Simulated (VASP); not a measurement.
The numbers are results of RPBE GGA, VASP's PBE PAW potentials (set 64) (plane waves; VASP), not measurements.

A VASP calculation is set up with these files.

POSCAR:
```
ZnF2
1
    4.8918818575     0.0000000000     0.0000000000
    0.0000000000     4.8918818575     0.0000000000
    0.0000000000     0.0000000000     3.2235330199
Zn F
2 4
Direct
  0.0000000000   0.0000000000   0.0000000000
  0.5000000000   0.5000000000   0.5000000000
  0.3050597937   0.3050597937   0.0000000000
  0.8050597937   0.1949402063   0.5000000000
  0.1949402063   0.8050597937   0.5000000000
  0.6949402063   0.6949402063   0.0000000000
```

**INCAR**
```
SYSTEM = ZnF2
PREC = Accurate
ENCUT = 520
EDIFF = 1E-7
NELM = 100
ALGO = Normal
LREAL = .FALSE.
LASPH = .TRUE.
ISMEAR = 0
SIGMA = 0.05
GGA = RP
LMAXMIX = 4
LWAVE = .FALSE.
LCHARG = .FALSE.
ISIF = 4
IBRION = 2
NSW = 30
EDIFFG = -0.01
```

**KPOINTS**
```
Regular mesh
0
Gamma
5 5 7
```

POTCAR, in this order: Zn F (PBE.64 set). Program: vasp_std.

Output of the run:

File OSZICAR:
```
       N       E                     dE             d eps       ncg     rms          rms(c)
DAV:   1     0.612463506529E+03    0.61246E+03   -0.27851E+04  1488   0.223E+03
DAV:   2     0.441977440348E+02   -0.56827E+03   -0.54296E+03  1697   0.533E+02
DAV:   3    -0.231670712256E+02   -0.67365E+02   -0.66989E+02  1712   0.195E+02
DAV:   4    -0.246251120122E+02   -0.14580E+01   -0.14566E+01  1726   0.315E+01
DAV:   5    -0.246394267841E+02   -0.14315E-01   -0.14314E-01  1691   0.297E+00    0.134E+01
DAV:   6    -0.214188436733E+02    0.32206E+01   -0.98352E+00  2393   0.504E+01    0.756E+00
DAV:   7    -0.215726508976E+02   -0.15381E+00   -0.25921E+00  1502   0.113E+01    0.494E+00
DAV:   8    -0.216297128802E+02   -0.57062E-01   -0.88576E-01  2310   0.196E+01    0.220E+00
DAV:   9    -0.215438237226E+02    0.85889E-01   -0.31954E-01  2615   0.172E+01    0.203E-01
DAV:  10    -0.215513943398E+02   -0.75706E-02   -0.75178E-02  2127   0.293E+00    0.315E-01
DAV:  11    -0.215507047249E+02    0.68961E-03   -0.73978E-03  2101   0.175E+00    0.113E-01
DAV:  12    -0.215510193069E+02   -0.31458E-03   -0.21900E-03  1530   0.331E-01    0.431E-02
DAV:  13    -0.215510015668E+02    0.17740E-04   -0.10107E-04  1781   0.334E-01    0.103E-02
DAV:  14    -0.215510026659E+02   -0.10990E-05   -0.43145E-05  2056   0.193E-01    0.987E-03
DAV:  15    -0.215510018241E+02    0.84177E-06   -0.20844E-05  2150   0.126E-01    0.346E-03
DAV:  16    -0.215510020911E+02   -0.26696E-06   -0.20752E-06  2010   0.361E-02    0.166E-03
DAV:  17    -0.215510021374E+02   -0.46341E-07   -0.50272E-07  1670   0.101E-02
   1 F= -.21551002E+02 E0= -.21551002E+02  d E =-.215510E+02
       N       E                     dE             d eps       ncg     rms          rms(c)
DAV:   1    -0.215510801155E+02   -0.78024E-04   -0.13650E-02  1488   0.892E-01    0.699E-02
DAV:   2    -0.215510807865E+02   -0.67093E-06   -0.53571E-04  1761   0.202E-01    0.402E-02
DAV:   3    -0.215510539614E+02    0.26825E-04   -0.18156E-05  2153   0.617E-02    0.102E-02
DAV:   4    -0.215510532274E+02    0.73402E-06   -0.88352E-06  1721   0.252E-02    0.267E-03
DAV:   5    -0.215510533225E+02   -0.95066E-07   -0.99015E-07  1649   0.101E-02
   2 F= -.21551053E+02 E0= -.21551053E+02  d E =-.511851E-04
```

### OUTCAR
```
------------------------ aborting loop because EDIFF is reached ----------------------------------------
  FORCE on cell =-STRESS in cart. coord.  units (eV):
  Direction    XX          YY          ZZ          XY          YZ          ZX
  --------------------------------------------------------------------------------------
  Total       -0.0066903     -0.0066903     -0.0679659      0.0000000      0.0000000      0.0000000
  in kB       -0.1389534     -0.1389534     -1.4116187      0.0000000      0.0000000      0.0000000
  external PRESSURE =      -0.5631751 kB  Pullay stress =       0.0000000 kB
  volume of cell :       77.14
      direct lattice vectors                 reciprocal lattice vectors
     4.892920412  0.000000000  0.000000000     0.204376919  0.000000000  0.000000000
     0.000000000  4.892920412  0.000000000     0.000000000  0.204376919  0.000000000
     0.000000000  0.000000000  3.222164734     0.000000000  0.000000000  0.310350365
 POSITION                                       TOTAL-FORCE (eV/Angst)
 -----------------------------------------------------------------------------------
      4.89292      0.00000      0.00000        -0.000000     -0.000000     -0.000000
      2.44646      2.44646      1.61108        -0.000000     -0.000000     -0.000000
      1.49302      1.49302      0.00000         0.005795      0.005795      0.000000
      3.93948      0.95344      1.61108         0.005795     -0.005795     -0.000000
      0.95344      3.93948      1.61108        -0.005795      0.005795     -0.000000
      3.39990      3.39990      0.00000        -0.005795     -0.005795     -0.000000
 -----------------------------------------------------------------------------------
    total drift:                                0.000000      0.000000      0.000000
  FREE ENERGIE OF THE ION-ELECTRON SYSTEM (eV)
  ---------------------------------------------------
  free  energy   TOTEN  =       -21.5510533225 eV

  energy  without entropy=      -21.5510533225  energy(sigma->0) =      -21.55105332

 reached required accuracy - stopping structural energy minimisation
```
(Selected blocks of OUTCAR.)

### CONTCAR
```
ZnF2
   1.00000000000000
     4.8929204115823497    0.0000000000000000    0.0000000000000000
     0.0000000000000000    4.8929204115823497    0.0000000000000000
     0.0000000000000000    0.0000000000000000    3.2221647335604415
  Zn              F
     2     4
Direct
     1.0000000000000000    0.0000000000000000    0.0000000000000000
     0.5000000000000000    0.5000000000000000    0.5000000000000000
     0.3051380077728797    0.3051380077728797    0.0000000000000000
     0.8051380077728797    0.1948619922271203    0.5000000000000000
     0.1948619922271203    0.8051380077728797    0.5000000000000000
     0.6948619922271203    0.6948619922271203    0.0000000000000000
```

The compound is ZnF2 in the rutile structure. This run relaxes it. Symmetry was kept, so distortions that lower it aren't found.
